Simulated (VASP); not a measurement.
A convergence study with VASP on PbS (rock salt): one setting is varied, all else stays as given below, so the limit is that of these other settings. Each run relaxes cell and ions from the cell shown.

```
PbS
1.0
    0.00000     2.97000     2.97000
    2.97000     0.00000     2.97000
    2.97000     2.97000     0.00000
Pb S
1 1
Cartesian
  0.00000   0.00000   0.00000
  2.97000   2.97000   2.97000
```

Computed with LDA (Ceperley-Alder, Perdew-Zunger), VASP's LDA PAW potentials (set 64) (plane waves; VASP). The tightest run used: 550 eV cut-off, 12×12×12 Γ-centred mesh, Gaussian smearing of 0.050 eV, potentials Pb_d S.

Gaps are read on the run's mesh, which can miss a band edge.

### Question
The settings run are 2×2×2 mesh; 3×3×3 mesh; 4×4×4 mesh; 5×5×5 mesh; 6×6×6 mesh; 8×8×8 mesh; 9×9×9 mesh; 10×10×10 mesh; 11×11×11 mesh; 12×12×12 mesh. From which on does the relaxed volume stay within 0.02 Å³/atom of the tightest run?

### Answer
From 9×9×9 mesh on: it is off by 0.016 there and by no more than 0.02 in any finer run, while 8×8×8 mesh is off by 0.022.
```json
[
 {"setting": "2×2×2 mesh", "relaxed volume (Å³/atom)": "28.462", "E (eV/atom)": "-4.2941", "gap on the mesh (eV)": "0.178", "irreducible k-points": "3", "difference judged (Å³/atom)": "3.455"},
 {"setting": "3×3×3 mesh", "relaxed volume (Å³/atom)": "24.500", "E (eV/atom)": "-5.0735", "gap on the mesh (eV)": "2.128", "irreducible k-points": "4", "difference judged (Å³/atom)": "0.507"},
 {"setting": "4×4×4 mesh", "relaxed volume (Å³/atom)": "24.838", "E (eV/atom)": "-4.9920", "gap on the mesh (eV)": "0.032", "irreducible k-points": "8", "difference judged (Å³/atom)": "0.169"},
 {"setting": "5×5×5 mesh", "relaxed volume (Å³/atom)": "24.892", "E (eV/atom)": "-5.0094", "gap on the mesh (eV)": "1.205", "irreducible k-points": "10", "difference judged (Å³/atom)": "0.115"},
 {"setting": "6×6×6 mesh", "relaxed volume (Å³/atom)": "24.936", "E (eV/atom)": "-5.0011", "gap on the mesh (eV)": "0.039", "irreducible k-points": "16", "difference judged (Å³/atom)": "0.070"},
 {"setting": "8×8×8 mesh", "relaxed volume (Å³/atom)": "24.985", "E (eV/atom)": "-4.9999", "gap on the mesh (eV)": "0.043", "irreducible k-points": "29", "difference judged (Å³/atom)": "0.022"},
 {"setting": "9×9×9 mesh", "relaxed volume (Å³/atom)": "24.991", "E (eV/atom)": "-5.0002", "gap on the mesh (eV)": "0.655", "irreducible k-points": "35", "difference judged (Å³/atom)": "0.016"},
 {"setting": "10×10×10 mesh", "relaxed volume (Å³/atom)": "25.001", "E (eV/atom)": "-4.9995", "gap on the mesh (eV)": "0.044", "irreducible k-points": "47", "difference judged (Å³/atom)": "0.005"},
 {"setting": "11×11×11 mesh", "relaxed volume (Å³/atom)": "25.001", "E (eV/atom)": "-4.9998", "gap on the mesh (eV)": "0.535", "irreducible k-points": "56", "difference judged (Å³/atom)": "0.006"},
 {"setting": "12×12×12 mesh", "relaxed volume (Å³/atom)": "25.007", "E (eV/atom)": "-4.9994", "gap on the mesh (eV)": "0.044", "irreducible k-points": "72", "difference judged (Å³/atom)": "0.000"}
]
```

The compound is PbS in the rock salt structure.
